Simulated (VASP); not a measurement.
## A VASP study of LiTlICl (PBE + TS): structure first, properties next

Wanted: the relaxed cell of LiTlICl and its properties. The steps: rough relaxation of the start cell, full relaxation (PBE + TS), single point with fields (PBE + TS), band structure (PBE + TS), density of states (PBE + TS), volume scan with PBE + TS, fit for PBE + TS, vibrations at Γ (PBE + TS), bands along the symmetry lines (PBE + TS + SOC) and optical spectrum (PBE + TS). The cell is invented: it takes the structure of a Materials Project entry for NaLiICl (space group 123 there), with some of its atoms replaced by other elements, volume scaled by an estimate. It may not be a known or stable phase.

Program: VASP 6.6.1. Level of theory: PBE with TS; plane waves and PAW (Tl_d, I, Cl, Li_sv), in the first sound run; inputs show where later runs differ. Results are calculated unless marked as measured.

**1. The structure**

Before any relaxation, the start is as follows. The structure is tetragonal, space group P4/mmm (No. 123). The conventional cell has a = 4.231 Å, b = 4.231 Å, c = 6.427 Å, α = 90.00°, β = 90.00°, γ = 90.00°. Tl has 4 Cl at 2.99 Å and 2 I at 3.21 Å nearest. Nearest to I lie 4 Li at 2.99 Å and 2 Tl at 3.21 Å. Cl has 4 Tl at 2.99 Å nearest. Nearest to Li lie 4 I at 2.99 Å. It derives from NaLiICl. it takes the structure of a Materials Project entry for NaLiICl (space group 123 there), with some of its atoms replaced by other elements, volume scaled by an estimate. Farther neighbours and most contacts between anions are not listed.

**2. Rough relaxation of the start cell**

The start is only an estimate, so a cheap relaxation brings it near a minimum before any careful run. PBE, the usual starting point, adds the gradient of the density. A dispersion term adds the long-range attraction that semilocal functionals lack. The Tkatchenko-Scheffler scheme scales free-atom polarisabilities by Hirshfeld volumes.

The input, INCAR:

```
SYSTEM = LiTlICl
PREC = Normal
ENCUT = 650
EDIFF = 1E-05
NELM = 60
ISMEAR = 0
SIGMA = 0.05
LREAL = .FALSE.
ALGO = Fast
GGA = PE
IVDW = 20
NBANDS = 21
LORBIT = 11
LWAVE = .FALSE.
LCHARG = .FALSE.
KPAR = 2
IBRION = 2
NSW = 40
ISIF = 3
EDIFFG = -0.04
```

The input, POSCAR:

```
LiTlICl
1.0
    4.2312510000      0.0000000000      0.0000000000
    0.0000000000      4.2312510000      0.0000000000
    0.0000000000      0.0000000000      6.4274250000
Tl I Cl Li
1 1 1 1
Direct
    0.5000000000      0.5000000000      0.5000000000
    0.5000000000      0.5000000000      0.0000000000
    0.0000000000      0.0000000000      0.5000000000
    0.0000000000      0.0000000000      0.0000000000
```

The input, KPOINTS:

```
Automatic mesh
0
Gamma
4 4 3
0 0 0
```

Potentials, in the order of the species: Tl_d, I, Cl and Li_sv (PBE family, release 64).

Started as:

```
> mpirun -np 2 vasp_std
```

Numbers of over 12 decimals in the logs are rounded to 6 here.

Output:

```text
[banner, memory and clock lines left out]
running    2 mpi-ranks, on    1 nodes
 distrk:  each k-point on    1 cores,    2 groups
 distr:  one band on    1 cores,    1 groups

 POSCAR found type information on POSCAR TlI ClLi
 POSCAR found :  4 types and       4 ions
 LDA part: xc-table for (Slater+PW92), standard interpolation
 POSCAR, INCAR and KPOINTS ok, starting setup
 FFT: planning ... GRIDC
 FFT: planning ... GRID_SOFT
 FFT: planning ... GRID
 WAVECAR not read
 entering main loop
       N       E                     dE             d eps       ncg     rms          rms(c)
DAV:   1     0.187097825495E+03    0.18710E+03   -0.14719E+04   504   0.151E+03
DAV:   2     0.146322098453E+01   -0.18563E+03   -0.17840E+03   673   0.270E+02
DAV:   3    -0.110986412677E+02   -0.12562E+02   -0.12456E+02   678   0.620E+01
DAV:   4    -0.117549716510E+02   -0.65633E+00   -0.65517E+00   806   0.121E+01
DAV:   5    -0.117642272447E+02   -0.92556E-02   -0.92540E-02   679   0.144E+00    0.538E+00
RMM:   6    -0.114874214489E+02    0.27681E+00   -0.45920E-01   509   0.253E+00    0.329E+00
RMM:   7    -0.114853987141E+02    0.20227E-02   -0.20967E-01   524   0.172E+00    0.154E+00
RMM:   8    -0.114914308238E+02   -0.60321E-02   -0.39109E-02   532   0.111E+00    0.415E-01
RMM:   9    -0.114894713575E+02    0.19595E-02   -0.78010E-03   564   0.419E-01    0.153E-01
RMM:  10    -0.114900232041E+02   -0.55185E-03   -0.33630E-03   574   0.281E-01    0.111E-01
RMM:  11    -0.114900065859E+02    0.16618E-04   -0.12050E-03   573   0.163E-01    0.244E-02
RMM:  12    -0.114900723304E+02   -0.65745E-04   -0.55385E-04   524   0.897E-02    0.199E-02
RMM:  13    -0.114900976378E+02   -0.25307E-04   -0.22283E-04   459   0.522E-02    0.926E-03
RMM:  14    -0.114901097254E+02   -0.12088E-04   -0.10466E-04   390   0.338E-02    0.459E-03
RMM:  15    -0.114901136084E+02   -0.38830E-05   -0.40894E-05   350   0.243E-02
 augmentation electrons   31.626262
 total        electrons   31.626262
 augmentation electrons   8345.98006517074
 total        electrons   8345.98006517074
 augmentation electrons   5.089394
 soft         electrons   26.536868
 total        electrons   31.626263
 translations:           2           2           1
   1 F= -.12988077E+02 E0= -.12988077E+02  d E =-.129881E+02
 curvature:   0.00 expect dE= 0.000E+00 dE for cont linesearch  0.000E+00
 trial: gam= 0.00000 g(F)=  0.000E+00 g(S)=  0.140E-01 ort = 0.000E+00 (trialstep = 0.100E+01)
 search vector abs. value=  0.140E-01
 bond charge predicted
       N       E                     dE             d eps       ncg     rms          rms(c)
DAV:   1    -0.116552805909E+02   -0.16517E+00   -0.21502E+00   625   0.968E+00    0.203E+00
RMM:   2    -0.115565569455E+02    0.98724E-01   -0.18525E-01   521   0.261E+00    0.724E-01
RMM:   3    -0.115413953288E+02    0.15162E-01   -0.74413E-02   535   0.168E+00    0.503E-01
RMM:   4    -0.115412987577E+02    0.96571E-04   -0.55653E-03   552   0.529E-01    0.172E-01
RMM:   5    -0.115412470367E+02    0.51721E-04   -0.31636E-03   573   0.345E-01    0.783E-02
RMM:   6    -0.115412918073E+02   -0.44771E-04   -0.55969E-04   589   0.154E-01    0.356E-02
RMM:   7    -0.115413214885E+02   -0.29681E-04   -0.26524E-04   498   0.820E-02    0.180E-02
RMM:   8    -0.115413345068E+02   -0.13018E-04   -0.11122E-04   431   0.479E-02    0.460E-03
RMM:   9    -0.115413414031E+02   -0.68963E-05   -0.54353E-05   380   0.323E-02
 augmentation electrons   31.662182
 total        electrons   31.662182
 augmentation electrons   8532.71014677803
 total        electrons   8532.71014677803
 augmentation electrons   5.130985
 soft         electrons   26.531198
 total        electrons   31.662182
 translations:           2           2           1
   2 F= -.12994167E+02 E0= -.12994167E+02  d E =-.608922E-02
 trial-energy change:   -0.006089  1 .order   -0.008596   -0.014024   -0.003168
 step:   1.2919(harm=  1.2919)  dis= 0.00000  next Energy=   -12.997136 (dE=-0.906E-02)
 bond charge predicted
       N       E                     dE             d eps       ncg     rms          rms(c)
DAV:   1    -0.115639529660E+02   -0.22618E-01   -0.18154E-01   640   0.280E+00    0.588E-01
RMM:   2    -0.115555715106E+02    0.83815E-02   -0.16092E-02   521   0.768E-01    0.209E-01
RMM:   3    -0.115543119859E+02    0.12595E-02   -0.64617E-03   536   0.496E-01    0.143E-01
RMM:   4    -0.115542980550E+02    0.13931E-04   -0.50615E-04   561   0.159E-01    0.504E-02
RMM:   5    -0.115542929766E+02    0.50784E-05   -0.27333E-04   551   0.102E-01    0.241E-02
RMM:   6    -0.115542978576E+02   -0.48810E-05   -0.56896E-05   427   0.480E-02
 augmentation electrons   31.672832
 total        electrons   31.672832
 augmentation electrons   8587.74023362739
 total        electrons   8587.74023362739
 augmentation electrons   5.143252
 soft         electrons   26.529581
 total        electrons   31.672832
 translations:           2           2           1
   3 F= -.12993980E+02 E0= -.12993980E+02  d E =-.590289E-02
 curvature:  -0.65 expect dE=-0.167E-03 dE for cont linesearch -0.137E-07
 trial: gam= 0.01965 g(F)=  0.317E-66 g(S)=  0.258E-03 ort =-0.173E-04 (trialstep = 0.106E+01)
 search vector abs. value=  0.263E-03
 reached required accuracy - stopping structural energy minimisation
```

Elapsed: 20 s, on 2 MPI ranks of Intel Xeon 6975P-C (Granite Rapids), shared host; peak memory 0.42 GiB.

The logs omit lines about the potential files and the build; timing stands in the text.

From OUTCAR (step 2):

```text
ion  position               nearest neighbor table
   1  0.500  0.500  0.500-   3 2.99   3 2.99   3 2.99   3 2.99   2 3.21   2 3.21
   2  0.500  0.500  0.000-   4 2.99   4 2.99   4 2.99   4 2.99   1 3.21   1 3.21
   3  0.000  0.000  0.500-   1 2.99   1 2.99   1 2.99   1 2.99
   4  0.000  0.000  0.000-   2 2.99   2 2.99   2 2.99   2 2.99

  LATTYP: Found a simple tetragonal cell.
 ALAT       =     4.2312510000
 C/A-ratio  =     1.5190365686

 Subroutine GETGRP returns: Found 16 space group operations
 (whereof 16 operations were pure point group operations)

The static configuration has the point symmetry D_4h.

 Found     12 irreducible k-points:

   k-points           NKPTS =     12   k-points in BZ     NKDIM =     12   number of bands    NBANDS=     21

   dimension x,y,z NGX =    28 NGY =   28 NGZ =   40
   dimension x,y,z NGXF=    56 NGYF=   56 NGZF=   80

   ENCUT  =  650.0 eV  47.77 Ry    6.91 a.u.   8.80  8.80 13.36*2*pi/ulx,y,z

   NELECT =      30.0000    total number of electrons

 k-points in reciprocal lattice and weights: Automatic mesh
   0.00000000  0.00000000  0.00000000       0.021
   0.25000000  0.00000000  0.00000000       0.083
   0.50000000  0.00000000  0.00000000       0.042
   0.25000000  0.25000000  0.00000000       0.083
   0.50000000  0.25000000  0.00000000       0.083
   0.50000000  0.50000000  0.00000000       0.021
   0.00000000  0.00000000  0.33333333       0.042
   0.25000000  0.00000000  0.33333333       0.167
   0.50000000  0.00000000  0.33333333       0.083
   0.25000000  0.25000000  0.33333333       0.167
   0.50000000  0.25000000  0.33333333       0.167
   0.50000000  0.50000000  0.33333333       0.042

 average (electrostatic) potential at core
       1 -85.2395       2 -92.8651       3 -91.9582       4 -63.2700

 E-fermi :   3.4004

 k-point     1 :       0.0000    0.0000    0.0000
  band No.  band energies     occupation
    ...
     11       0.0377      2.00000
     12       0.0377      2.00000
     13       0.8983      2.00000
     14       1.0059      2.00000
     15       1.0059      2.00000
     16       5.8182      0.00000
     17       7.8317      0.00000
     18       9.3158      0.00000
     19       9.9968      0.00000
     20      10.0049      0.00000
    ...

 k-point     2 :       0.2500    0.0000    0.0000
  band No.  band energies     occupation
    ...
     11      -0.0839      2.00000
     12       0.3528      2.00000
     13       0.6956      2.00000
     14       1.1340      2.00000
     15       1.5042      2.00000
     16       6.5331      0.00000
     17       7.4987      0.00000
     18       8.4695      0.00000
     19       8.7743      0.00000
     20       9.0073      0.00000
    ...

 k-point     3 :       0.5000    0.0000    0.0000
  band No.  band energies     occupation
    ...
     11      -0.1374      2.00000
     12       0.1972      2.00000
     13       0.7458      2.00000
     14       1.2295      2.00000
     15       2.6178      2.00000
     16       5.8774      0.00000
     17       7.0169      0.00000
     18       7.7466      0.00000
     19       7.8844      0.00000
     20       8.2278      0.00000
    ...

  Hirshfeld charges:
            ion         q(e)
   ------------------------------
      1     Tl       0.17326325
      2     I       -0.07082032
      3     Cl      -0.23118138
      4     Li       0.12873845

  Number of pair interactions contributing to vdW energy:   44152

  Edisp (eV):   -1.43968

  Total      -0.05693    -0.05693     0.12219     0.00000     0.00000     0.00000
  in kB      -0.77006    -0.77006     1.65279     0.00000     0.00000     0.00000
  external pressure =        0.04 kB  Pullay stress =        0.00 kB

  energy-cutoff  :      650.00
  volume of cell :      118.45
      direct lattice vectors                 reciprocal lattice vectors
     4.273476086  0.000000000  0.000000000     0.234001543  0.000000000  0.000000000
     0.000000000  4.273476086  0.000000000     0.000000000  0.234001543 -0.000000000
     0.000000000  0.000000000  6.486020128     0.000000000 -0.000000000  0.154177752

 POSITION                                       TOTAL-FORCE (eV/Angst)
 -----------------------------------------------------------------------------------
      2.13674      2.13674      3.24301         0.000000      0.000000      0.000000
      2.13674      2.13674      0.00000         0.000000     -0.000000      0.000000
      0.00000      0.00000      3.24301         0.000000     -0.000000      0.000000
      0.00000      0.00000      0.00000         0.000000     -0.000000      0.000000
 -----------------------------------------------------------------------------------
    total drift:                                0.000000      0.000000      0.000000

  FREE ENERGIE OF THE ION-ELECTRON SYSTEM (eV)
  ---------------------------------------------------
  free  energy   TOTEN  =       -12.9939803210 eV

  energy  without entropy=      -12.9939803210  energy(sigma->0) =      -12.99398032

 reached required accuracy - stopping structural energy minimisation

 total charge
# of ion       s       p       d       tot
------------------------------------------
    1        1.322   0.197   9.672  11.191
    2        1.503   2.830   0.010   4.342
    3        1.603   3.514   0.000   5.117
    4        2.000   0.022   0.000   2.022
--------------------------------------------------
tot          6.428   6.563   9.682  22.672

[... 3 further parts left out ...]
```

The gap is read on the k-mesh alone, so it is an upper bound where the band edges lie off the mesh. Plain TS starts from free neutral atoms, whose polarisability is far too large for alkali and alkaline-earth ions, so it can overbind such cells badly. This relaxation is a rough one on cheap settings, only to bring the start near its minimum. The run keeps the 16 symmetry operations of its start, so it cannot find a distortion of lower symmetry.

Relaxation path:

| step | energy less that of the first step (eV) | largest force (eV/Å) | pressure (GPa) | volume (Å³) |
| --- | --- | --- | --- | --- |
| 1 | 0.0000 | 0.0000 | 0.87 | 115.07 |
| 2 | -0.0061 | 0.0000 | 0.20 | 117.68 |
| 3 | -0.0059 | 0.0000 | 0.00 | 118.45 |

| conventional cell, symmetrised | before | after | change |
| --- | --- | --- | --- |
| a (Å) | 4.231 | 4.273 | +1.0 % |
| b (Å) | 4.231 | 4.273 | +1.0 % |
| c (Å) | 6.427 | 6.486 | +0.9 % |
| volume (Å³/atom) | 28.77 | 29.61 | +2.9 % |

Final coordinates:

```xyz
4
Lattice="4.2735 0.0000 0.0000 0.0000 4.2735 0.0000 0.0000 0.0000 6.4860" Properties=species:S:1:pos:R:3 pbc="T T T"
Tl    2.1367    2.1367    3.2430
I     2.1367    2.1367    0.0000
Cl    0.0000    0.0000    3.2430
Li    0.0000    0.0000    0.0000
```

A gap read on the k-mesh alone can miss the band edges.

Numbers from this step:

```yaml
electrons: 30
bands: 21
irreducible_k_points: 12
symmetry_operations: 16
free_energy_toten: -12.99 eV
fermi_energy: 3.400 eV
pressure: 0.003756 GPa
metallic: no
valence_top_at_k: 0.5, 0, 0.3333
conduction_bottom_at_k: 0.5, 0, 0.3333
least_direct_gap_at_k: 0.5, 0, 0.3333
scf_cycles_over_all_ionic_steps: 30
gap_on_the_k_mesh: 2.082 eV
least_direct_gap_on_the_k_mesh: 2.082 eV
```

It ends with forces that vanish by symmetry and a pressure of 0.00 GPa.

(Part 1 of 7 ends here.)

[Lines on the potential files, build, host, timing and source positions are cut from VASP's logs without a mark.]

[Logs are printed without paths, hosts, clocks, repeated set-up lines and the standing remarks that a program may print on its own settings, such as how far it seeks lower states.]

[Hosts, paths, dates, database ids (printed as entryN), source tags and the programs' standing remarks are cut or masked in the printed files.]

[A measured line is paired with the nearest computed mode of its activity, which favours agreement.]

[In band tables of VASP the shares of atoms and orbitals are scaled to a sum of 1 inside the atoms' spheres.]
